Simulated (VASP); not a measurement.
A run of VASP 6.6.1 is set up as follows.

POSCAR

```
ScBr
1.0
   -0.0034318700      3.2550242300      3.2590550900
    3.2272672300      0.0108593800      3.2447638400
    3.2292856800      3.2427524400      0.0088399200
Sc Br
1 1
Direct
    0.9936750000      0.0062070000      0.9432300000
    0.5057330000      0.4926830000      0.4682610000
```

Contents of INCAR.step1:

```
SYSTEM = ScBr
PREC = Accurate ; ENCUT = 520
ISMEAR = -1 ; SIGMA = 0.1
LREAL = .FALSE. ; LASPH = .TRUE.
NELM = 100 ; NBANDS = 16
GGA = PE ; ALGO = Normal
EDIFF = 1E-4 ; LWAVE = .TRUE.
LCHARG = .FALSE.
```

File INCAR.step2:

```
SYSTEM = ScBr
PREC = Accurate ; ENCUT = 520
EDIFF = 1E-7 ; ISMEAR = -1
SIGMA = 0.1 ; LREAL = .FALSE.
LASPH = .TRUE. ; NELM = 100
ALGO = Normal ; ISIF = 2
LWAVE = .FALSE. ; LCHARG = .FALSE.
METAGGA = R2SCAN ; LMIXTAU = .TRUE.
IVDW = 13 ; VDW_S6 = 1.0
VDW_S8 = 0.6018749 ; VDW_A1 = 0.51559235
VDW_A2 = 5.77342911 ; NBANDS = 16
ISTART = 1
```

KPOINTS

```
Automatic mesh
0
Gamma
  5 5 5
  0 0.5 0
```

Potentials or basis: VASP PAW PBE potentials, release 64 (Sc_sv, Br).

The run is started by

```bash
$ cat potpaw_PBE.64/Sc_sv/POTCAR potpaw_PBE.64/Br/POTCAR > POTCAR
$ cp INCAR.step1 INCAR
$ mpirun -np 1 vasp_std > vasp.out
$ cp INCAR.step2 INCAR
$ mpirun -np 1 vasp_std > vasp.out
```

Task: Predict the pressure.

Result: -8.3 GPa.

Task: What does it give for the dispersion energy per atom?

Result: -0.075 eV.

Forces in eV/Å, atoms in the order of the input:
```
Sc  -0.028 -0.073 -0.001
Br   0.028  0.073  0.001
```

Caveat: the PAW data sets were made with another functional, which shifts forces and pressure a little; pairwise dispersion overbinds metals, which lowers pressure and volume.

Run time: the r2SCAN+D4 single point behind this (2 atoms in its input) took 2.9 min on one MPI rank of Intel Xeon Platinum 8488C (Sapphire Rapids). The host was shared, so the time is rough.
